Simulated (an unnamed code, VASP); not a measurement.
**Cross-check of Al15N17 between VASP and the unnamed code**

Wanted: the spread between two codes on one cell, functional and k mesh. The cell is taken from a series of runs on this material, whose earlier steps may have relaxed or scaled it; both programs get it as it stands.

Method: plane waves, with VASP 6.6.1 beside it; single point at HSE06, in the unnamed code.

## 1. Set-up

The cell holds 32 atoms: 17 N and 15 Al. Its edges and angles: a = 7.566 Å, b = 7.566 Å, c = 7.566 Å, α = 109.5°, β = 109.5°, γ = 109.5°. It derives from AlN. Nearest the centre at fractional (0.000, 0.000, 0.000): N1 at 0.00 Å, N2 at 1.89 Å, N3 at 1.89 Å, N6 at 1.89 Å, N17 at 1.89 Å, Al30 at 3.08 Å, Al18 at 3.08 Å, Al23 at 3.08 Å.

Coordinates:

```
N Al
1.0
    -4.36799    4.36799   -4.36799
     4.36799    4.36799    4.36799
     4.36799   -4.36799   -4.36799
N Al
17 15
Direct
  0.00000 0.00000 0.00000
  0.00000 0.74964 0.00000
  0.25036 0.25036 0.25036
  0.49833 0.74836 0.49833
  0.74997 0.25164 0.74997
  0.74964 0.00000 0.00000
  0.00000 0.50167 0.25003
  0.25003 0.00000 0.50167
  0.49833 0.49833 0.74836
  0.50167 0.25003 0.00000
  0.74997 0.74997 0.25164
  0.00000 0.25003 0.50167
  0.25164 0.74997 0.74997
  0.25003 0.50167 0.00000
  0.50167 0.00000 0.25003
  0.74836 0.49833 0.49833
  0.00000 0.00000 0.74964
  0.24683 0.49841 0.24683
  0.50000 0.00000 0.50000
  0.74842 0.50159 0.74842
  0.75317 0.25158 0.00000
  0.00000 0.75317 0.25158
  0.24683 0.24683 0.49841
  0.50159 0.74842 0.74842
  0.50000 0.50000 0.00000
  0.75317 0.00000 0.25158
  0.00000 0.50000 0.50000
  0.25158 0.00000 0.75317
  0.25158 0.75317 0.00000
  0.49841 0.24683 0.24683
  0.74842 0.74842 0.50159
  0.00000 0.25158 0.75317
```

## 2. The unnamed code: single point, HSE06

The unnamed code runs on its PAW soft_1 files.

With cell and atoms fixed, the geometry can't cause a difference; cores, projectors, grids and the points listed under the comparison can.

input.yaml

```yaml
crystal:
  lattice:
    - [-4.3679871192, 4.3679871192, -4.3679871192]
    - [4.3679871192, 4.3679871192, 4.3679871192]
    - [4.3679871192, -4.3679871192, -4.3679871192]
  atoms:
    - { symbol: "N", position: [0.0, 0.0, 0.0] }
    - { symbol: Al, position: [0.2468311859, 0.4984076709, 0.2468311859] }
    - { symbol: Al, position: [0.5, 0.0, 0.5] }
    - { symbol: Al, position: [0.7484235149, 0.5015923291, 0.7484235149] }
    - { symbol: Al, position: [0.7531688141, 0.2515764851, 0.0] }
    - { symbol: Al, position: [0.0, 0.7531688141, 0.2515764851] }
    - { symbol: Al, position: [0.2468311859, 0.2468311859, 0.4984076709] }
    - { symbol: Al, position: [0.5015923291, 0.7484235149, 0.7484235149] }
    - { symbol: Al, position: [0.5, 0.5, 0.0] }
    - { symbol: Al, position: [0.7531688141, 0.0, 0.2515764851] }
    - { symbol: Al, position: [0.0, 0.5, 0.5] }
    - { symbol: Al, position: [0.2515764851, 0.0, 0.7531688141] }
    - { symbol: Al, position: [0.2515764851, 0.7531688141, 0.0] }
    - { symbol: Al, position: [0.4984076709, 0.2468311859, 0.2468311859] }
    - { symbol: Al, position: [0.7484235149, 0.7484235149, 0.5015923291] }
    - { symbol: Al, position: [0.0, 0.2515764851, 0.7531688141] }
    - { symbol: "N", position: [0.0, 0.7496395992, 0.0] }
    - { symbol: "N", position: [0.2503604008, 0.2503604008, 0.2503604008] }
    - { symbol: "N", position: [0.4983271381, 0.7483570294, 0.4983271381] }
    - { symbol: "N", position: [0.7499701086, 0.2516429706, 0.7499701086] }
    - { symbol: "N", position: [0.7496395992, 0.0, 0.0] }
    - { symbol: "N", position: [0.0, 0.5016728619, 0.2500298914] }
    - { symbol: "N", position: [0.2500298914, 0.0, 0.5016728619] }
    - { symbol: "N", position: [0.4983271381, 0.4983271381, 0.7483570294] }
    - { symbol: "N", position: [0.5016728619, 0.2500298914, 0.0] }
    - { symbol: "N", position: [0.7499701086, 0.7499701086, 0.2516429706] }
    - { symbol: "N", position: [0.0, 0.2500298914, 0.5016728619] }
    - { symbol: "N", position: [0.2516429706, 0.7499701086, 0.7499701086] }
    - { symbol: "N", position: [0.2500298914, 0.5016728619, 0.0] }
    - { symbol: "N", position: [0.5016728619, 0.0, 0.2500298914] }
    - { symbol: "N", position: [0.7483570294, 0.4983271381, 0.4983271381] }
    - { symbol: "N", position: [0.0, 0.0, 0.7496395992] }
kpoints:
  mp_grid: { grid: [2, 2, 2] }
hamiltonian:
  xc: hse06
  pseudopotentials: { kind: paw, paw: { folder: soft_1 } }
scf:
  occupations: { method: fixed }
  n_extra_bands: 7
output:
  eigenvalues: true
  write_density: true
  write_potential: true
  elf: true
  volumetric_format: npy
```

Run with:

```bash
$ dft run input.yaml --threads 4 --pin off --max-ram 17510MiB --backend cpu --events-out ev --progress --plain --runs-dir out
```

Numbers of over 12 decimals in the logs are rounded to 6 here.

The log of the run:

```text
scf.n_extra_bands = 7 over 65 filled bands (N_el = 130.0): the run solves 72 bands
Engine: dft, aarch64-unknown-linux-gnu
Pseudopotentials: kind: paw
Pseudopotential: N, paw, valence charge 5, recommended cutoff 420 eV (normal), soft_1/N.paw
Pseudopotential: Al, paw, valence charge 3, recommended cutoff 420 eV (normal), soft_1/Al.paw
Functional definition: HSE06
  parameter a = 0.25
  parameter omega = 0.11/bohr
  exchange = pbe_x - a*pbe_x_sr(omega) + a*exact_x_sr(omega)
  correlation = pbe_c
davidson cushion auto → on  (no smearing: the cushion is to keep the highest requested band from converging to the state above it; pin scf.eigensolver.cushion to override)
Crystal: 32 atoms, lattice volume = 333.353 Å³
Basis set: ecut = 420 eV, 6531 PW (Γ)
Bands: 72, of which v1, the nominal top of the filled ones, is band 65 counted from 1 (64 counted from 0)
Symmetry: 24 space group operations
Space group: I-43m (ITA 217), of the structure as read, at distance tolerance 6.9e-5 Å
k-points: 3 of 8
Non-local potential: N, projectors of the file, l = 0: 2, l = 1: 2, l = 2: 1
Non-local potential: Al, projectors of the file, l = 0: 2, l = 1: 2, l = 2: 1
PAW form: soft (Blöchl's): semilocal exchange-correlation on the pseudo side does not see the compensation charge
PAW frozen core: N, regenerated for the run's functional, and the local potential with it (the file was generated under x = pbe(κ = 0.804, μ = 0.219515), c = pbe(β = 0.066725))
PAW frozen core: Al, regenerated for the run's functional, and the local potential with it (the file was generated under x = pbe(κ = 0.804, μ = 0.219515), c = pbe(β = 0.066725))
PAW one-centre angular grid: N, 110 points (default); XC on 64 Gauss nodes
PAW one-centre angular grid: Al, 110 points (default); XC on 64 Gauss nodes
Initial density: superposition of atomic densities (chi_scale 0.1, normalization cell, long waves kept (reshape's long-wave potential 0.22 eV rms))
Initial wavefunctions: pseudopotential atomic-orbital guess
Functional: x = pbe(κ = 0.804, μ = 0.219515), c = pbe(β = 0.066725), warm-up for x = pbe(κ = 0.804, μ = 0.219515) + 0.25 (exact − pbe) at short range (hse, ω = 0.207870 Å⁻¹), c = pbe(β = 0.066725); HSE06 as pw.x's `hse` composes it (authors' and Libxc's form: `xc: wpbeh`)
SCF iter   1: F=—  HF=-14651.122907 eV  |F-HF|=—  |Δ(HF+E_count)|=         —  Δρ=1.51e-1  dr2=1.03e2  ethr=1.00e-1  ⟨swp⟩=4.7  Hψ=867  notcnv=0
preconditioner: auto → none  [insulator: Δε(μ)=1.712 eV  Ē_g=11.609 eV  n_scr=78 (ndim 8)  ℏωp=23.2 eV  f_vac=0.000]
SCF iter   2: F=—  HF=-14642.757961 eV  |F-HF|=—  |Δ(HF+E_count)|=    8.36e0  Δρ=1.59e-1  dr2=1.04e2  ethr=7.92e-2  ⟨swp⟩=3.7  Hψ=661  notcnv=0
SCF iter   3: F=—  HF=-14625.697491 eV  |F-HF|=—  |Δ(HF+E_count)|=    1.71e1  Δρ=5.04e-2  dr2=1.11e1  ethr=7.92e-2  ⟨swp⟩=3.0  Hψ=492  notcnv=0
iter 4 solved again at ethr=8.29e-4 eV; its pass at ethr=8.52e-3 eV (dr2=1.08e0 eV) is discarded
SCF iter   4: F=—  HF=-14624.025212 eV  |F-HF|=—  |Δ(HF+E_count)|=    1.67e0  Δρ=2.36e-2  dr2=1.10e0  ethr=8.29e-4  ⟨swp⟩=3.7  Hψ=1004  notcnv=0  defer=2
SCF iter   5: F=—  HF=-14624.135073 eV  |F-HF|=—  |Δ(HF+E_count)|=   1.10e-1  Δρ=1.61e-2  dr2=1.16e0  ethr=8.29e-4  ⟨swp⟩=4.3  Hψ=661  notcnv=0
SCF iter   6: F=—  HF=-14623.860277 eV  |F-HF|=—  |Δ(HF+E_count)|=   2.75e-1  Δρ=3.98e-3  dr2=8.73e-2  ethr=8.29e-4  ⟨swp⟩=3.0  Hψ=524  notcnv=0
SCF iter   7: F=—  HF=-14623.847925 eV  |F-HF|=—  |Δ(HF+E_count)|=   1.24e-2  Δρ=8.60e-4  dr2=1.24e-3  ethr=6.72e-5  ⟨swp⟩=5.0  Hψ=610  notcnv=0  defer=1
SCF iter   8: F=—  HF=-14623.848239 eV  |F-HF|=—  |Δ(HF+E_count)|=   3.14e-4  Δρ=4.61e-4  dr2=1.10e-3  ethr=9.53e-7  ⟨swp⟩=4.3  Hψ=701  notcnv=0  defer=1
SCF iter   9: F=-14623.847906 eV  HF=-14623.848058 eV  |F-HF|=1.52e-4  |Δ(HF+E_count)|=   1.82e-4  Δρ=2.03e-4  dr2=1.80e-4  ethr=8.46e-7  ⟨swp⟩=3.3  Hψ=487  notcnv=0  defer=1
SCF 1 stopped early in 9 iterations: F = -14623.847906 eV  dr2 = 1.80e-4
  greatest PAW one-centre occupation: 0.902 electrons in one spin orbital (limit 2), on the N atom at site 0 (counted from 0), in its partial waves of l = 0
Initial density: handed on by an earlier stage of this run
Initial wavefunctions: those handed on with the density
Functional: x = pbe(κ = 0.804, μ = 0.219515) + 0.25 (exact − pbe) at short range (hse, ω = 0.207870 Å⁻¹), c = pbe(β = 0.066725); HSE06 as pw.x's `hse` composes it (authors' and Libxc's form: `xc: wpbeh`)
Exchange kernel: α = 0.2500, screened, ω = 0.2079 Å⁻¹, Wigner–Seitz truncation, v(0) = 1022.5086 eV·Å³, q-mesh 2×2×2, nearest image of the exchange supercell L = 15.13 Å, pair-density grid 32×32×32, without the augmentation charges, whose exchange is taken in its separable form by FFT convolution over the k-point mesh (sized by the pseudopotential files, 45×45×45 at the most), smooth part of the exact exchange by density-matrix convolution
Frozen-core exchange: fock
[...]
preconditioner: auto → none  [insulator: Δε(μ)=2.329 eV  Ē_g=11.586 eV  n_scr=78 (ndim 8)  ℏωp=23.2 eV  f_vac=0.000]
SCF iter   2: F=—  HF=-14629.060972 eV  |F-HF|=—  |Δ(HF+E_count)|=   4.97e-2  Δρ=2.09e-3  dr2=1.72e-2  ethr=1.38e-6  ⟨swp⟩=5.0  Hψ=844  notcnv=0
SCF iter   3: F=—  HF=-14629.110546 eV  |F-HF|=—  |Δ(HF+E_count)|=   4.96e-2  Δρ=1.04e-3  dr2=4.03e-3  ethr=1.38e-6  ⟨swp⟩=4.0  Hψ=844  notcnv=0
SCF iter   4: F=—  HF=-14629.109366 eV  |F-HF|=—  |Δ(HF+E_count)|=   1.18e-3  Δρ=1.75e-4  dr2=3.17e-4  ethr=1.38e-6  ⟨swp⟩=4.0  Hψ=570  notcnv=0
SCF iter   5: F=—  HF=-14629.110907 eV  |F-HF|=—  |Δ(HF+E_count)|=   1.54e-3  Δρ=3.06e-4  dr2=4.34e-4  ethr=7.66e-8  ⟨swp⟩=4.3  Hψ=818  notcnv=0
SCF iter   6: F=-14629.110804 eV  HF=-14629.110807 eV  |F-HF|=2.72e-6  |Δ(HF+E_count)|=   9.98e-5  Δρ=2.15e-5  dr2=1.20e-5  ethr=7.66e-8  ⟨swp⟩=4.0  Hψ=649  notcnv=0
SCF 2 stopped early in 6 iterations: F = -14629.110804 eV  dr2 = 1.20e-5
  greatest PAW one-centre occupation: 0.905 electrons in one spin orbital (limit 2), on the N atom at site 0 (counted from 0), in its partial waves of l = 0
hybrid outer 1: dexx = +6.370e-2 eV, tail = 6.93e-5 eV
Exchange kernel: α = 0.2500, screened, ω = 0.2079 Å⁻¹, Wigner–Seitz truncation, v(0) = 1022.5086 eV·Å³, q-mesh 2×2×2, nearest image of the exchange supercell L = 15.13 Å, pair-density grid 32×32×32, without the augmentation charges, whose exchange is taken in its separable form by FFT convolution over the k-point mesh (sized by the pseudopotential files, 45×45×45 at the most), smooth part of the exact exchange by density-matrix convolution
Frozen-core exchange: fock
SCF iter   1: F=—  HF=-14629.110323 eV  |F-HF|=—  |Δ(HF+E_count)|=         —  Δρ=5.06e-5  dr2=8.83e-6  ethr=2.67e-7  ⟨swp⟩=3.0  Hψ=519  notcnv=0
preconditioner: auto → none  [insulator: Δε(μ)=2.365 eV  Ē_g=11.539 eV  n_scr=78 (ndim 8)  ℏωp=23.2 eV  f_vac=0.000]
iter 2 solved again at ethr=8.61e-11 eV; its pass at ethr=6.31e-9 eV (dr2=1.12e-7 eV) is discarded
SCF iter   2: F=—  HF=-14629.110322 eV  |F-HF|=—  |Δ(HF+E_count)|=   1.43e-6  Δρ=1.12e-5  dr2=2.35e-7  ethr=8.61e-11  ⟨swp⟩=4.0  Hψ=1203  notcnv=0
SCF iter   3: F=—  HF=-14629.110323 eV  |F-HF|=—  |Δ(HF+E_count)|=   1.14e-6  Δρ=9.15e-6  dr2=2.23e-7  ethr=8.50e-11  ⟨swp⟩=5.3  Hψ=749  notcnv=0
SCF iter   4: F=-14629.110323 eV  HF=-14629.110323 eV  |F-HF|=7.21e-9  |Δ(HF+E_count)|=   4.14e-8  Δρ=1.51e-6  dr2=1.10e-8  ethr=8.50e-11  ⟨swp⟩=3.0  Hψ=518  notcnv=0
SCF 3 converged in 4 iterations: F = -14629.110323 eV  dr2 = 1.10e-8
hybrid outer 2: dexx = +1.376e-6 eV, tail = 3.59e-8 eV, Δε = 3.66e-3 eV (about 9.40e-5 eV left of the loop's levels)
the search or the solves at the SCF's close seem to have found levels that the self-consistency loop had missed (the run counts 1). By its estimate they hold under 1e-12 electrons; where the run keeps them, the occupations were computed again with them
hybrid SCF converged: 2 outer / 10 inner (+9 warm-up), last move |dexx| = 1.38e-6 eV, tail = 3.59e-8 eV
Stability not checked: this state was not tested for a lower state beside it, because the functional holds exact exchange (a hybrid, or Hartree-Fock), whose exchange loop this test does not read (fock_operator; see scf.lower_state_search)
Free energy (F): -14629.110323 eV
Frozen-core exchange: fock
Harris-Foulkes:  -14629.110323 eV  (|F-HF|=7.21e-9)
Internal energy: -14629.110323 eV  (E = F + TS)
E sigma→0 (E₀):  -14629.110323 eV
Fermi energy:    7.664679 eV
--- Per-component energies (eV) ---
  E_band       = 23.858177
  E_kinetic    = 2589.938231
  E_local      = -3532.842861  (includes V_loc(G=0)·N_el)
  E_nonlocal   = 727.374411
  E_hartree    = 1285.180154
  E_xc         = -1297.376935
  E_vxc        = -1406.456694  (∫ρ·V_xc dr)
  E_exx        = -291.921830  (= α·E_x^exact, valence–valence)
  E_paw        = -9233.368398  (= ΣΔE_a)
  E_vpaw       = -340.686431  (= ΣTr[D̂ρ^β])
  E_aug_tail   = 0.013795  (compensation charges beyond the density's cutoff)
  E_ewald      = -4875.057676
  E_core_change = -1.049214  (= ΣΔE_core)
  E_smearing   = -0.000000  (= −TS)
  E_closure    = 0.000000  (closes the sum)
  Σ components = -14629.110323   (vs F -14629.110323, Δ=-1.82e-12)
--- Band table (eV) ---
  k-point 0: bands = [... 61 lower, 5.7863, 5.7863, 5.7863, 7.4279, 10.0288, 10.0288, 10.0288, 11.6281, ... 3 higher]
  k-point 1: bands = [... 61 lower, 5.0599, 5.6965, 5.7393, 7.6647, 10.5544, 10.6838, 10.7344, 12.3806, ... 3 higher]
  k-point 2: bands = [... 61 lower, 5.2550, 5.2732, 5.2732, 7.4472, 10.7343, 10.7343, 10.7343, 13.2829, ... 3 higher]
```

It took 32 s on 4 threads of Arm Neoverse V1, shared host; peak memory 2.2 GiB.

## 3. VASP: single point, HSE06

The same cell, functional and mesh now go to VASP, with its own data sets and cutoff.

Lines of VASP's logs that name or quote its potential files are left out.

INCAR

```
SYSTEM = Al15N17
PREC = Accurate
ENCUT = 520
EDIFF = 1E-06
NELM = 100
ISMEAR = 0
SIGMA = 0.01
LREAL = Auto
ALGO = Normal
LHFCALC = .TRUE.
AEXX = 0.25
GGA = PE
HFSCREEN = 0.208
LASPH = .TRUE.
NBANDS = 87
PRECFOCK = Fast
LORBIT = 11
LWAVE = .FALSE.
LCHARG = .FALSE.
ISIF = 2
```

POSCAR

```
Al15N17
1.0
   -4.3679871192      4.3679871192     -4.3679871192
    4.3679871192      4.3679871192      4.3679871192
    4.3679871192     -4.3679871192     -4.3679871192
N Al
17 15
Direct
    0.0000000000      0.0000000000      0.0000000000
    0.0000000000      0.7496395992      0.0000000000
    0.2503604008      0.2503604008      0.2503604008
    0.4983271381      0.7483570294      0.4983271381
    0.7499701086      0.2516429706      0.7499701086
    0.7496395992      0.0000000000      0.0000000000
    0.0000000000      0.5016728619      0.2500298914
    0.2500298914      0.0000000000      0.5016728619
    0.4983271381      0.4983271381      0.7483570294
    0.5016728619      0.2500298914      0.0000000000
    0.7499701086      0.7499701086      0.2516429706
    0.0000000000      0.2500298914      0.5016728619
    0.2516429706      0.7499701086      0.7499701086
    0.2500298914      0.5016728619      0.0000000000
    0.5016728619      0.0000000000      0.2500298914
    0.7483570294      0.4983271381      0.4983271381
    0.0000000000      0.0000000000      0.7496395992
    0.2468311859      0.4984076709      0.2468311859
    0.5000000000      0.0000000000      0.5000000000
    0.7484235149      0.5015923291      0.7484235149
    0.7531688141      0.2515764851      0.0000000000
    0.0000000000      0.7531688141      0.2515764851
    0.2468311859      0.2468311859      0.4984076709
    0.5015923291      0.7484235149      0.7484235149
    0.5000000000      0.5000000000      0.0000000000
    0.7531688141      0.0000000000      0.2515764851
    0.0000000000      0.5000000000      0.5000000000
    0.2515764851      0.0000000000      0.7531688141
    0.2515764851      0.7531688141      0.0000000000
    0.4984076709      0.2468311859      0.2468311859
    0.7484235149      0.7484235149      0.5015923291
    0.0000000000      0.2515764851      0.7531688141
```

KPOINTS

```
Automatic mesh
0
Gamma
2 2 2
0 0 0
```

The projector-augmented-wave data sets are N and Al (PBE family, release 64).

Run with:

```bash
$ export OMP_NUM_THREADS=3
$ mpirun -np 1 vasp_std
```

The log of the run:

```text
[banner, memory and clock lines left out]
running    1 mpi-ranks, on    1 nodes
[...]
Offloading initialized ...    1 GPUs detected
[...]
LDA part: xc-table for (Slater+PW92), standard interpolation
 found WAVECAR, reading the header
 POSCAR, INCAR and KPOINTS ok, starting setup
[...]
reading WAVECAR
 the WAVECAR file was read successfully
 initial charge from wavefunction
 entering main loop
       N       E                     dE             d eps       ncg     rms          rms(c)
DAV:   1    -0.272998562814E+03   -0.27300E+03   -0.76545E+00   646   0.909E+00    0.325E+01
DAV:   2    -0.273032830878E+03   -0.34268E-01   -0.25155E-01   604   0.215E+00    0.224E+01
DAV:   3    -0.273031017714E+03    0.18132E-02   -0.34103E-02   565   0.672E-01    0.141E+01
DAV:   4    -0.273025552658E+03    0.54651E-02   -0.55279E-03   597   0.352E-01    0.840E+00
[...]
DAV:   9    -0.273024107150E+03    0.88450E-05   -0.23575E-05   573   0.184E-02    0.540E-01
DAV:  10    -0.273024103403E+03    0.37471E-05   -0.50226E-06   557   0.109E-02    0.309E-01
DAV:  11    -0.273024103374E+03    0.28409E-07   -0.29958E-06   422   0.678E-03
   1 F= -.27302410E+03 E0= -.27302410E+03  d E =-.330907E-11
```

Hardware: 1 × NVIDIA H100 80GB HBM3 (shared with other runs) with 1 MPI rank × 3 threads of AMD EPYC 7R13 (Zen 3), shared host.

From OUTCAR (step 3):

```text
  Total       -4.0424989     -4.0424989     -4.0424989     -0.0000000     -0.0000000      0.0000000
  in kB      -19.4292688    -19.4292688    -19.4292688     -0.0000000     -0.0000000      0.0000000
  external PRESSURE =     -19.4292688 kB  Pullay stress =       0.0000000 kB

 POSITION                                       TOTAL-FORCE (eV/Angst)
 -----------------------------------------------------------------------------------
      0.00000      0.00000      0.00000        -0.000000      0.000000     -0.000000
      3.27442      3.27442      3.27442         0.055082      0.055082      0.055082
      1.09357      1.09357     -1.09357        -0.055082     -0.055082      0.055082
      3.26881      3.26881     -1.08456         0.007367      0.007367     -0.003649
      1.09917      1.09917     -5.45255        -0.007367     -0.007367     -0.003649
     -3.27442      3.27442     -3.27442        -0.055082      0.055082     -0.055082
      3.28343      1.09917      1.09917        -0.003649     -0.007367     -0.007367
      1.09917     -1.09917     -3.28343        -0.007367      0.007367      0.003649
      3.26881      1.08456     -3.26881         0.007367      0.003649     -0.007367
     -1.09917      3.28343     -1.09917         0.007367     -0.003649      0.007367
      1.09917      5.45255     -1.09917        -0.007367      0.003649      0.007367
      3.28343     -1.09917     -1.09917        -0.003649      0.007367      0.007367
      5.45255      1.09917     -1.09917         0.003649     -0.007367      0.007367
      1.09917      3.28343      1.09917        -0.007367     -0.003649     -0.007367
[...]
-----------------------------------------------------------------------------------
    total drift:                               -0.000180     -0.000127      0.000074

  FREE ENERGIE OF THE ION-ELECTRON SYSTEM (eV)
  ---------------------------------------------------
  free  energy   TOTEN  =      -273.0241033744 eV

  energy  without entropy=     -273.0241033744  energy(sigma->0) =     -273.02410337

[... 3 further parts left out ...]
[key lines of the parts left out:]
E-fermi :   6.6521
```

The gap is read on the k-mesh alone, so it is an upper bound where the band edges lie off the mesh. The k-mesh is coarse for exact exchange; levels may shift by about 0.1 eV on a finer one. The PAW data sets were made with PBE, which is usual practice but a small mismatch for other functionals.

## 4. Differences

Known differences besides the PAW data sets themselves: exact exchange at q = 0 is treated differently, which shows on coarse meshes; VASP keeps PBE cores, the unnamed code makes them for the functional; fixed occupations in the unnamed code, narrow Gaussian smearing in VASP; the cutoff is 420 eV in the unnamed code and 520 eV in VASP (PREC = Accurate, projectors in real space); VASP takes a coarser grid for exact exchange (PRECFOCK = Fast). Total energies have different zeros and are not compared.

The two programs side by side:

```tsv
quantity	unnamed code	VASP	difference
gap on the k mesh (eV)	2.364	2.364	0.000
```

## 5. Outcome

```
difference in gap on the k mesh (single point, HSE06) : -3.0e-4 eV
```

In words: The difference in gap on the k mesh is -3.0e-4 eV (single point, HSE06), within the 0.08 eV picked in this series as the mark of a large difference. Differences of this kind measure data sets and numerical settings, not the functional's error against experiment.

[Lines on the potential files, build, host, timing and source positions are cut from VASP's logs without a mark.]

[Logs are printed without paths, hosts, clocks, repeated set-up lines and the standing remarks that a program may print on its own settings, such as how far it seeks lower states.]

[Hosts, paths, dates, database ids (printed as entryN), source tags and the programs' standing remarks are cut or masked in the printed files.]
